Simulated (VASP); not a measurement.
# In₃Cu: restarted molecular dynamics, 2 variants

In₃Cu, P6_3/mmc (no. 194), 8 atoms in the cell. PBE, molecular dynamics; PAW potentials In, Cu (PBE set).

| Restart from | Temperature at the end (K) | The same without a restart (K) | Potential energy at the end (eV/atom) | The same without a restart (eV/atom) | Electronic steps in the first step after the restart | Time (s) |
|---|---|---|---|---|---|---|
| CONTCAR with velocities, WAVECAR read | 729.0 | 730.0 | -2.59976 | -2.59976 | 5 | 226 |
| CONTCAR with velocities, no WAVECAR | 729.0 | 730.0 | -2.59976 | -2.59976 | 35 | 240 |

Limits: 180 fs of 8 atoms are too short for converged averages; the cell is only 4.4 Å across, so each atom moves in step with near copies of itself.

## Input of the first row

INCAR.step1:
```
GGA = PE ; PREC = Normal
ENCUT = 300 ; EDIFF = 1E-6
NELMIN = 4 ; NELM = 60
ALGO = Fast ; LREAL = Auto
LASPH = T ; ISMEAR = -1
SIGMA = 0.05 ; ISYM = 0
LWAVE = T ; LCHARG = F
IBRION = 0 ; NSW = 30
POTIM = 3.0 ; TEBEG = 1000
ISIF = 2 ; RANDOM_SEED = 785304 0 0
MDALGO = 2 ; SMASS = -3
KPAR = 2
```

INCAR.step2, as INCAR.step1 but for:
```
- LWAVE = T
+ LWAVE = F
```

KPOINTS:
```
k-points
0
Gamma
  2 2 3
```

POSCAR.step1:
```
In3Cu
1.0
    7.0476179029      0.0000000000      0.0000000000
   -3.5238089515      6.1034161401      0.0000000000
    0.0000000000      0.0000000000      4.4287600000
In Cu
6 2
Direct
    0.1804970050      0.3609940100      0.2500000000
    0.1804970050      0.8195029950      0.2500000000
    0.6390059900      0.8195029950      0.2500000000
    0.8195029950      0.6390059900      0.7500000000
    0.8195029950      0.1804970050      0.7500000000
    0.3609940100      0.1804970050      0.7500000000
    0.3333333333      0.6666666667      0.7500000000
    0.6666666667      0.3333333333      0.2500000000
```

Commands (each step's output is kept before the next begins):
```
cat potpaw_PBE.64/In/POTCAR potpaw_PBE.64/Cu/POTCAR > POTCAR
cp INCAR.step1 INCAR
cp POSCAR.step1 POSCAR
mpirun -np 2 vasp_std > vasp.out
cp CONTCAR POSCAR
cp INCAR.step2 INCAR
mpirun -np 2 vasp_std > vasp.out
```

Changes of the last row against the first:
```
(step 1)
- LWAVE = True
+ LWAVE = False
```

VASP 6.6.1 took 226 s on 2 cores (Intel Xeon Platinum 8488C (Sapphire Rapids)), a shared host.
